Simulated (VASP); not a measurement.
These are LDA (Ceperley-Alder, Perdew-Zunger), VASP's LDA PAW potentials (set 64) (plane waves; VASP 6.6.1) values and carry that method's errors.

The input files of a VASP run:

KPOINTS:
```
Automatic
0
Gamma
 6 6 4
0 0 0
```

### INCAR
```
IBRION = 1
ALGO = Normal   ! blocked Davidson
SIGMA = 0.05
LMAXMIX = 4   ! l cut-off of mixed one-centre charges
ISIF = 2   ! forces and stress, cell fixed
EDIFFG = -0.001   ! ionic stop
ISMEAR = 0   ! Gaussian
ENCUT = 400   ! plane-wave cut-off (eV)
PREC = Accurate
NSW = 30   ! most ionic steps
EDIFF = 1E-8   ! SCF stop (eV)
SYSTEM = SnS2
NELM = 100
LWAVE = .FALSE.
LCHARG = .FALSE.
LASPH = .TRUE.
LREAL = .FALSE.
```

### POSCAR
```
SnS2
1.0
  3.6300854223   0.0000000000   0.0000000000
 -1.8150427111   3.1437463846   0.0000000000
  0.0000000000   0.0000000000   5.7308328490
Sn S
1 2
Cart
  3.6300854223   0.0000000000   0.0000000000
 -0.0000018150   2.0958319710   1.4660107880
  1.8150445262   1.0479144136   4.2648220610
```

POTCAR, in this order: Sn_d S (LDA.64 set). Program: vasp_std.

Output of the run:

**OUTCAR**
```
 ion  position               nearest neighbor table
   1  0.000  0.000  0.000-   2 2.56   3 2.56   3 2.56   2 2.56   3 2.56   2 2.56
   2  0.333  0.667  0.256-   1 2.56   1 2.56   1 2.56
   3  0.667  0.333  0.744-   1 2.56   1 2.56   1 2.56
  LATTYP: Found a hexagonal cell.
 ALAT       =     3.6300854223
 C/A-ratio  =     1.5787046811
 Subroutine PRICEL returns:
 Original cell was already a primitive cell.
 Subroutine GETGRP returns: Found 12 space group operations
The static configuration has the point symmetry D_3d.
The dynamic configuration has the point symmetry D_3d.
 Subroutine INISYM returns: Found 12 space group operations
 Subroutine IBZKPT returns following result:
 Found     24 irreducible k-points:

 Following reciprocal coordinates:
            Coordinates               Weight
  0.000000  0.000000  0.000000      1.000000
  0.166667  0.000000  0.000000      6.000000
  0.333333  0.000000  0.000000      6.000000
  0.500000  0.000000  0.000000      3.000000
  0.166667  0.166667  0.000000      6.000000
  0.333333  0.166667  0.000000     12.000000
  0.333333  0.333333  0.000000      2.000000
...
```

OSZICAR:
```
       N       E                     dE             d eps       ncg     rms          rms(c)
DAV:   1     0.181302187492E+03    0.18130E+03   -0.11241E+04   825   0.158E+03
DAV:   2     0.296612046614E+01   -0.17834E+03   -0.17432E+03   926   0.372E+02
DAV:   3    -0.150410982928E+02   -0.18007E+02   -0.17401E+02  1067   0.112E+02
DAV:   4    -0.155737125972E+02   -0.53261E+00   -0.53207E+00  1022   0.206E+01
DAV:   5    -0.155890597128E+02   -0.15347E-01   -0.15345E-01  1320   0.342E+00    0.888E+00
DAV:   6    -0.151165025287E+02    0.47256E+00   -0.11203E+00  1211   0.121E+01    0.625E+00
DAV:   7    -0.150703895052E+02    0.46113E-01   -0.27223E-01  1100   0.358E+00    0.177E+00
DAV:   8    -0.150656500636E+02    0.47394E-02   -0.25409E-02  1030   0.171E+00    0.593E-01
DAV:   9    -0.150652856464E+02    0.36442E-03   -0.18601E-03   963   0.350E-01    0.137E-01
DAV:  10    -0.150652788644E+02    0.67819E-05   -0.28920E-04  1132   0.137E-01    0.704E-02
DAV:  11    -0.150652791511E+02   -0.28666E-06   -0.26437E-05   997   0.346E-02    0.112E-02
DAV:  12    -0.150652788406E+02    0.31048E-06   -0.20114E-06  1098   0.118E-02    0.911E-03
DAV:  13    -0.150652789422E+02   -0.10163E-06   -0.52515E-07  1074   0.796E-03    0.125E-03
DAV:  14    -0.150652789423E+02   -0.69576E-10   -0.56649E-08  1064   0.174E-03
   1 F= -.15065279E+02 E0= -.15065279E+02  d E =-.150653E+02
       N       E                     dE             d eps       ncg     rms          rms(c)
DAV:   1    -0.150652964544E+02   -0.17512E-04   -0.18241E-03   830   0.196E-01    0.171E-02
DAV:   2    -0.150653044435E+02   -0.79891E-05   -0.94365E-05  1082   0.570E-02    0.582E-03
DAV:   3    -0.150653041100E+02    0.33344E-06   -0.13288E-06  1031   0.849E-03    0.426E-03
DAV:   4    -0.150653040163E+02    0.93762E-07   -0.49487E-07  1065   0.383E-03    0.182E-03
DAV:   5    -0.150653040118E+02    0.44433E-08   -0.59223E-08   956   0.159E-03
   2 F= -.15065304E+02 E0= -.15065304E+02  d E =-.250695E-04
       N       E                     dE             d eps       ncg     rms          rms(c)
DAV:   1    -0.150653052706E+02   -0.12544E-05   -0.13017E-03   829   0.165E-01    0.145E-02
DAV:   2    -0.150653109899E+02   -0.57193E-05   -0.67809E-05  1073   0.481E-02    0.477E-03
DAV:   3    -0.150653107590E+02    0.23087E-06   -0.94463E-07  1016   0.722E-03    0.351E-03
DAV:   4    -0.150653106953E+02    0.63698E-07   -0.34609E-07  1048   0.321E-03    0.154E-03
DAV:   5    -0.150653106923E+02    0.30564E-08   -0.41831E-08   912   0.133E-03
   3 F= -.15065311E+02 E0= -.15065311E+02  d E =-.668045E-05
```

File OUTCAR:
```
------------------------ aborting loop because EDIFF is reached ----------------------------------------
  FORCE on cell =-STRESS in cart. coord.  units (eV):
  Direction    XX          YY          ZZ          XY          YZ          ZX
  --------------------------------------------------------------------------------------
  Total        0.0223551      0.0223551     -0.0787187      0.0000000      0.0000000     -0.0000000
  in kB        0.5476518      0.5476519     -1.9284419      0.0000000      0.0000000     -0.0000000
  external PRESSURE =      -0.2777127 kB  Pullay stress =       0.0000000 kB
  volume of cell :       65.40
      direct lattice vectors                 reciprocal lattice vectors
     3.630085422  0.000000000  0.000000000     0.275475611  0.159045909  0.000000000
    -1.815042711  3.143746385  0.000000000     0.000000000  0.318091817  0.000000000
     0.000000000  0.000000000  5.730832849     0.000000000  0.000000000  0.174494707
  FREE ENERGIE OF THE ION-ELECTRON SYSTEM (eV)
  ---------------------------------------------------
  free  energy   TOTEN  =       -15.0653106923 eV

  energy  without entropy=      -15.0653106923  energy(sigma->0) =      -15.06531069

 reached required accuracy - stopping structural energy minimisation
```
(Selected blocks of OUTCAR.)

File CONTCAR:
```
SnS2
   1.00000000000000
     3.6300854223000001    0.0000000000000000    0.0000000000000000
    -1.8150427111000000    3.1437463846000000    0.0000000000000000
     0.0000000000000000    0.0000000000000000    5.7308328489999996
  Sn              S
     1     2
Direct
    -0.0000000000000000    0.0000000000000000   -0.0000000000000000
     0.3333330000000032    0.6666669999999968    0.2561040202632451
     0.6666669999999968    0.3333330000000032    0.7438959797367548
```

OUTCAR:
```
 val. band max:        5.1218524275   @ k =   0.0000   0.0000   0.0000

 cond. band min:       6.3236886761   @ k =   0.5000   0.0000   0.2500


 Fermi energy:         5.3834918433

 k-point     1 :       0.0000    0.0000    0.0000
  band No.  band energies     occupation
      1     -15.9123      2.00000
      2     -15.9123      2.00000
      3     -15.8621      2.00000
      4     -15.8328      2.00000
      5     -15.8328      2.00000
      6      -8.9697      2.00000
      7      -6.7308      2.00000
      8      -0.9105      2.00000
      9       4.3304      2.00000
     10       4.3304      2.00000
     11       4.5944      2.00000
     12       4.5944      2.00000
     13       5.1219      2.00000
     14       6.7925      0.00000
     15       8.4485      0.00000
     16      10.3312      0.00000
     17      10.3312      0.00000

 k-point     2 :       0.1667    0.0000    0.0000
  band No.  band energies     occupation
      1     -15.9313      2.00000
      2     -15.8965      2.00000
      3     -15.8510      2.00000
      4     -15.8411      2.00000
      5     -15.8303      2.00000
      6      -8.6496      2.00000
      7      -6.5167      2.00000
      8      -0.8178      2.00000
      9       2.3411      2.00000
     10       3.5129      2.00000
     11       3.5199      2.00000
     12       4.8793      2.00000
     13       5.0575      2.00000
     14       7.8349      0.00000
     15       9.3003      0.00000
     16      10.3498      0.00000
     17      10.7923      0.00000

 k-point     3 :       0.3333    0.0000    0.0000
  band No.  band energies     occupation
      1     -15.9753      2.00000
      2     -15.8785      2.00000
      3     -15.8663      2.00000
      4     -15.8142      2.00000
      5     -15.8113      2.00000
      6      -7.7680      2.00000
      7      -6.1444      2.00000
      8      -1.3076      2.00000
      9       0.8890      2.00000
     10       2.1003      2.00000
     11       2.6597      2.00000
...
```

Unless said otherwise, spin-orbit coupling is left out, though it shifts the bands of the heavy elements here.

The structure comes from a computed database's SnS2 entry (P-3m1); how it stands against other phases isn't given here. This run relaxes the ions in a fixed cell. Symmetry was kept, so distortions that lower it aren't found. The start is the result of an earlier pass.
